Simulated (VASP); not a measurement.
Computed with PBEsol GGA, VASP's PBE PAW potentials (set 64) (plane waves; VASP).

Gaps are without spin-orbit coupling.

**Question.** Order these crystals by band gap, smallest first (MgO is held at a = 4.21 Å, the others are relaxed): InP, P6_3mc (186); MgO, Fm-3m (225); Si2N2O, Cmc2_1 (36); PbO, P4/nmm (129).

**Answer.** InP, P6_3mc (186) (0.64 eV), PbO, P4/nmm (129) (1.19 eV), MgO, Fm-3m (225) (4.65 eV), Si2N2O, Cmc2_1 (36) (4.92 eV)
